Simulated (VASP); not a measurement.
All values below come from PBE GGA + U (Dudarev), VASP's PBE PAW potentials (set 64) (plane waves; VASP 6.6.1).

VASP ran on this input.

**INCAR**
```
SYSTEM = CoPt
PREC = Accurate; ENCUT = 400; LREAL = F
LASPH = T
EDIFF = 1E-6; NELM = 100; ALGO = Normal
LMAXMIX = 6
ISMEAR = 1; SIGMA = 0.1
GGA = PE
MAGMOM = 2.0 0.0
ISPIN = 2
LDAUL = 2 -1
LDAUU = 4.0 0
LDAUJ = 0 0
LDAU = T; LDAUTYPE = 2; LDAUPRINT = 1
ISIF = 2
LWAVE = F; LCHARG = F; LORBIT = 10
```

### KPOINTS
```
Automatic mesh
0
Gamma
12 12 9
0 0 0
```

**POSCAR**
```
CoPt
2.690
  1.0000000000   0.0000000000   0.0000000000
  0.0000000000   1.0000000000   0.0000000000
  0.0000000000   0.0000000000   1.3754646840
Co Pt
1 1
direct
  0.0000000000   0.0000000000   0.0000000000
  0.5000000000   0.5000000000   0.5000000000
```

POTCAR, in this order: Co Pt (PBE.64 set). Program: vasp_std.

Unless said otherwise, spin-orbit coupling is left out, though it shifts the bands of the heavy elements here.

Q: Predict the energy per atom (σ→0), cell moment, pressure, band gap (on the k-mesh).

A: 
```yaml
energy per atom (σ→0): -5.395 eV/atom
cell_moment: 2.48 μB
band gap (on the k-mesh): none (metal, semimetal or under 0.01 eV)
pressure: 14.47 GPa
```

**OSZICAR**
```
...
DAV:  13    -0.107890398094E+02   -0.19650E-01   -0.24835E-02 10218   0.296E+00    0.235E-01
DAV:  14    -0.107892833063E+02   -0.24350E-03   -0.21583E-03  8682   0.683E-01    0.150E-01
DAV:  15    -0.107892418153E+02    0.41491E-04   -0.20801E-04 10724   0.354E-01    0.852E-02
DAV:  16    -0.107892620969E+02   -0.20282E-04   -0.20733E-04 10174   0.381E-01    0.213E-02
DAV:  17    -0.107892869610E+02   -0.24864E-04   -0.74858E-05 10176   0.154E-01    0.160E-02
DAV:  18    -0.107892927711E+02   -0.58101E-05   -0.80803E-06  9614   0.569E-02    0.558E-03
DAV:  19    -0.107892936510E+02   -0.87985E-06   -0.78903E-07  4532   0.187E-02
   1 F= -.10789294E+02 E0= -.10789430E+02  d E =0.410014E-03  mag=     2.4756
```

The compound is CoPt in the L1_0 structure. The cell was not relaxed at this level. The run is one of a series of settings (LDAU = .TRUE., LDAUJ = 0 0, LDAUL = 2 -1, LDAUTYPE = 2, LDAUU = 4.0 0 against the base run), some of them coarse on purpose.
